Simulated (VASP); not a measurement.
All values below come from PBE GGA, VASP's PBE PAW potentials (set 64) (plane waves; VASP 6.6.1).

VASP input:

### POSCAR
```
Ti
1
    1.4674227538    -2.5416508238     0.0000000000
    1.4674227538     2.5416508238     0.0000000000
   -0.0000000000     0.0000000000     4.6522475983
Ti
2
Direct
  0.3333330000   0.6666670000   0.2500000000
  0.6666670000   0.3333330000   0.7500000000
```

KPOINTS:
```
k-points along high-symmetry lines
10
Line-mode
Reciprocal
  0.000000   0.000000   0.000000 ! GAMMA
 -0.000000   0.500000   0.000000 ! M

 -0.000000   0.500000   0.000000 ! M
 -0.333333   0.666667   0.000000 ! K

 -0.333333   0.666667   0.000000 ! K
  0.000000   0.000000   0.000000 ! GAMMA

  0.000000   0.000000   0.000000 ! GAMMA
  0.000000   0.000000   0.500000 ! A

  0.000000   0.000000   0.500000 ! A
 -0.000000   0.500000   0.500000 ! L

 -0.000000   0.500000   0.500000 ! L
 -0.333333   0.666667   0.500000 ! H

 -0.333333   0.666667   0.500000 ! H
  0.000000   0.000000   0.500000 ! A

 -0.000000   0.500000   0.500000 ! L
 -0.000000   0.500000   0.000000 ! M

 -0.333333   0.666667   0.500000 ! H
 -0.333333   0.666667   0.000000 ! K
```

INCAR:
```
! general
SYSTEM  = Ti
PREC    = Accurate
ENCUT   = 520
LREAL   = .False.
LASPH   = .True.
ICHARG  = 11

! electronic loop
EDIFF   = 1E-7
NELM    = 100
ALGO    = Normal
LMAXMIX = 4

! smearing
ISMEAR  = 0
SIGMA   = 0.05

! functional
GGA     = PE

! output
LWAVE   = .False.
LCHARG  = .False.
LORBIT  = 11
```

POTCAR, in this order: Ti_sv (PBE.64 set). Program: vasp_std. Read from the step before: CHGCAR.

The run wrote:

**OSZICAR**
```
       N       E                     dE             d eps       ncg     rms          rms(c)
DAV:   1     0.255181729061E+03    0.25518E+03   -0.13970E+04  2880   0.190E+03
DAV:   2     0.150405011329E+02   -0.24014E+03   -0.23874E+03  2944   0.499E+02
DAV:   3    -0.141794444466E+02   -0.29220E+02   -0.28882E+02  5624   0.137E+02
DAV:   4    -0.156607102671E+02   -0.14813E+01   -0.14788E+01  3016   0.324E+01
DAV:   5    -0.157560675963E+02   -0.95357E-01   -0.95357E-01  4696   0.546E+00
DAV:   6    -0.157567624179E+02   -0.69482E-03   -0.69482E-03  3152   0.573E-01
DAV:   7    -0.157567836095E+02   -0.21192E-04   -0.21192E-04  4832   0.934E-02
DAV:   8    -0.157567838424E+02   -0.23287E-06   -0.23316E-06  3208   0.868E-03
DAV:   9    -0.157567838533E+02   -0.10907E-07   -0.10864E-07  3072   0.162E-03
   1 F= -.15756784E+02 E0= -.15754621E+02  d E =-.432560E-02
```

File OUTCAR:
```
 val. band max:        8.4031352454   @ k =  -0.3333   0.6667   0.2222

 cond. band min:       8.4244707373   @ k =   0.0000   0.0000   0.5000



 k-point     1 :       0.0000    0.0000    0.0000
  band No.  band energies     occupation
      1     -48.5144      2.00000
      2     -48.3776      2.00000
      3     -25.1055      2.00000
      4     -24.4562      2.00000
      5     -24.4562      2.00000
      6     -24.3968      2.00000
      7     -24.3557      2.00000
      8     -24.3557      2.00000
      9       2.1326      2.00000
     10       5.6532      2.00000
     11       9.1098      0.00000
     12       9.1229      0.00000
     13       9.1229      0.00000
     14       9.2248      0.00000
     15       9.6200      0.00000
     16       9.6200      0.00000

 k-point     2 :       0.0000    0.0556    0.0000
  band No.  band energies     occupation
      1     -48.5114      2.00000
      2     -48.3764      2.00000
      3     -25.0987      2.00000
      4     -24.4702      2.00000
      5     -24.4609      2.00000
      6     -24.3997      2.00000
      7     -24.3703      2.00000
      8     -24.3575      2.00000
      9       2.2198      2.00000
     10       5.7227      2.00000
     11       8.9315      0.00000
     12       8.9357      0.00000
     13       9.1843      0.00000
     14       9.3799      0.00000
     15       9.5755      0.00000
     16       9.6747      0.00000

 k-point     3 :       0.0000    0.1111    0.0000
  band No.  band energies     occupation
      1     -48.5024      2.00000
      2     -48.3729      2.00000
      3     -25.0787      2.00000
      4     -24.5108      2.00000
      5     -24.4742      2.00000
      6     -24.4122      2.00000
      7     -24.4083      2.00000
      8     -24.3629      2.00000
      9       2.4768      2.00000
     10       5.9193      2.00000
     11       8.5316      0.00120
     12       8.6482      0.00000
     13       9.3652      0.00000
     14       9.4263      0.00000
...
```

The density is held fixed in this step, so its total energy and stress have no physical meaning. Ti is a metal: the printed band maximum and minimum are only the nearest levels below and above the Fermi level at the k-points of this path, not the edges of a gap. That Fermi level and the occupations come from the path too, not from a regular mesh.

The compound is Ti in the hcp structure. It was relaxed first.
